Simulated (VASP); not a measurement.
These are RPBE GGA, VASP's PBE PAW potentials (set 64) (plane waves; VASP 6.6.1) values and carry that method's errors.

The input files of a VASP run:

KPOINTS:
```
k-points along high-symmetry lines
10
Line-mode
Reciprocal
  0.000000   0.000000   0.000000 ! GAMMA
  0.000000   0.500000   0.000000 ! M

  0.000000   0.500000   0.000000 ! M
 -0.333333   0.666667   0.000000 ! K

 -0.333333   0.666667   0.000000 ! K
  0.000000   0.000000   0.000000 ! GAMMA

  0.000000   0.000000   0.000000 ! GAMMA
  0.000000   0.000000   0.500000 ! A

  0.000000   0.000000   0.500000 ! A
  0.000000   0.500000   0.500000 ! L

  0.000000   0.500000   0.500000 ! L
 -0.333333   0.666667   0.500000 ! H

 -0.333333   0.666667   0.500000 ! H
  0.000000   0.000000   0.500000 ! A

  0.000000   0.500000   0.500000 ! L
  0.000000   0.500000   0.000000 ! M

 -0.333333   0.666667   0.500000 ! H
 -0.333333   0.666667   0.000000 ! K
```

INCAR:
```
SYSTEM = Zr
PREC = Accurate
ENCUT = 520
EDIFF = 1E-7
NELM = 100
ALGO = Normal
LREAL = .FALSE.
LASPH = .TRUE.
ISMEAR = 0
SIGMA = 0.05
GGA = RP
LMAXMIX = 4
LWAVE = .FALSE.
LCHARG = .FALSE.
LORBIT = 11
ICHARG = 11
```

### POSCAR
```
Zr
1
    1.6300775876    -2.8233771462     0.0000000000
    1.6300775876     2.8233771462     0.0000000000
    0.0000000000     0.0000000000     5.2081410792
Zr
2
Direct
  0.3333330000   0.6666670000   0.2500000000
  0.6666670000   0.3333330000   0.7500000000
```

POTCAR, in this order: Zr_sv (PBE.64 set). Program: vasp_std. Read from the step before: CHGCAR.

Output

OUTCAR:
```
 ion  position               nearest neighbor table
   1  0.333  0.667  0.250-   2 3.21   2 3.21   2 3.21   2 3.21   2 3.21   2 3.21
   2  0.667  0.333  0.750-   1 3.21   1 3.21   1 3.21   1 3.21   1 3.21   1 3.21
  LATTYP: Found a hexagonal cell.
 ALAT       =     3.2601551269
 C/A-ratio  =     1.5975132705
 Subroutine PRICEL returns:
 Original cell was already a primitive cell.
 Subroutine GETGRP returns: Found 24 space group operations
The static configuration has the point symmetry D_3d.
 The point group associated with its full space group is D_6h.
The dynamic configuration has the point symmetry D_3d.
 Subroutine INISYM returns: Found 24 space group operations
   k-points           NKPTS =     90   k-points in BZ     NKDIM =     90   number of bands    NBANDS=     16
   number of dos      NEDOS =    301   number of ions     NIONS =      2
   total plane-waves  NPLWV =  23040
   dimension x,y,z NGX =    24 NGY =   24 NGZ =   40
   dimension x,y,z NGXF=    48 NGYF=   48 NGZF=   80
   ions per type =               2
   PREC   = accura    normal or accurate (medium, high low for compatibility)
   ISTART =      0    job   : 0-new  1-cont  2-samecut
   ICHARG =     11    charge: 1-file 2-atom 10-const
   ISPIN  =      1    spin polarized calculation?
   LNONCOLLINEAR =      F non collinear calculations
   LSORBIT =      F    spin-orbit coupling
   INIWAV =      1    electr: 0-lowe 1-rand  2-diag
   ENCUT  =  520.0 eV  38.22 Ry    6.18 a.u.   6.06  6.06  9.68*2*pi/ulx,y,z
   NELM   =    100;   NELMIN=  2; NELMDL= -5     # of ELM steps
   EDIFF  = 0.1E-06   stopping-criterion for ELM
   LREAL  =      F    real-space projection
   NLSPLINE    = F    spline interpolate recip. space projectors
   LMAXMIX     =    4 max onsite mixed and CHGCAR
   VOSKOWN=      0    Vosko Wilk Nusair interpolation
   EDIFFG = 0.1E-05   stopping-criterion for IOM
   NSW    =      0    number of steps for IOM
   NBLOCK =      1;   KBLOCK =      1    inner block; outer block
   IBRION =     -1    ionic relax: 0-MD 1-quasi-New 2-CG
   NFREE  =      0    steps in history (QN), initial steepest desc. (CG)
   ISIF   =      2    stress and relaxation
   ISYM   =      2    0-nonsym 1-usesym 2-fastsym
...
```

### OSZICAR
```
       N       E                     dE             d eps       ncg     rms          rms(c)
DAV:   1     0.226088274075E+03    0.22609E+03   -0.13777E+04  2880   0.148E+03
DAV:   2    -0.137501872903E+01   -0.22746E+03   -0.22534E+03  3600   0.418E+02
DAV:   3    -0.159332942077E+02   -0.14558E+02   -0.14409E+02  5504   0.789E+01
DAV:   4    -0.162268412491E+02   -0.29355E+00   -0.29350E+00  3128   0.123E+01
DAV:   5    -0.162361538508E+02   -0.93126E-02   -0.93126E-02  4584   0.144E+00
DAV:   6    -0.162362023520E+02   -0.48501E-04   -0.48501E-04  3312   0.137E-01
DAV:   7    -0.162362033966E+02   -0.10446E-05   -0.10452E-05  4656   0.154E-02
DAV:   8    -0.162362034078E+02   -0.11194E-07   -0.11190E-07  3168   0.201E-03
   1 F= -.16236203E+02 E0= -.16234656E+02  d E =-.309421E-02
```

OUTCAR:
```
 val. band max:        8.8174008457   @ k =  -0.1852   0.3704   0.5000

 cond. band min:       8.8412131569   @ k =   0.0000   0.0000   0.3333



 k-point     1 :       0.0000    0.0000    0.0000
  band No.  band energies     occupation
      1     -40.1710      2.00000
      2     -40.0365      2.00000
      3     -18.6392      2.00000
      4     -17.8457      2.00000
      5     -17.8457      2.00000
      6     -17.7341      2.00000
      7     -17.7190      2.00000
      8     -17.7190      2.00000
      9       3.1631      2.00000
     10       5.8120      2.00000
     11       9.6325      0.00000
     12       9.6325      0.00000
     13       9.7398      0.00000
     14       9.7787      0.00000
     15      10.2904      0.00000
     16      10.2904      0.00000

 k-point     2 :       0.0000    0.0556    0.0000
  band No.  band energies     occupation
      1     -40.1678      2.00000
      2     -40.0351      2.00000
      3     -18.6306      2.00000
      4     -17.8648      2.00000
      5     -17.8520      2.00000
      6     -17.7390      2.00000
      7     -17.7377      2.00000
      8     -17.7216      2.00000
      9       3.2474      2.00000
     10       5.8896      2.00000
     11       9.3730      0.00000
     12       9.6138      0.00000
     13       9.7099      0.00000
     14       9.9514      0.00000
     15      10.2160      0.00000
     16      10.3630      0.00000

 k-point     3 :       0.0000    0.1111    0.0000
  band No.  band energies     occupation
      1     -40.1587      2.00000
      2     -40.0314      2.00000
      3     -18.6054      2.00000
      4     -17.9198      2.00000
      5     -17.8698      2.00000
      6     -17.7956      2.00000
      7     -17.7486      2.00000
      8     -17.7292      2.00000
      9       3.4934      2.00000
     10       6.1090      2.00000
     11       9.0115      0.00000
     12       9.1914      0.00000
     13       9.9399      0.00000
     14       9.9887      0.00000
...
```

The density is held fixed in this step and the k-points lie only on high-symmetry lines, not on a mesh over the whole zone. So its total energy and stress have no physical meaning, and the Fermi level behind the printed occupations is only approximate.

Zr is a metal: the "val. band max" and "cond. band min" lines give only the highest filled and lowest empty levels among the sampled k-points, not the edges of a real gap.

The crystal is Zr in the hcp structure. It was relaxed first.
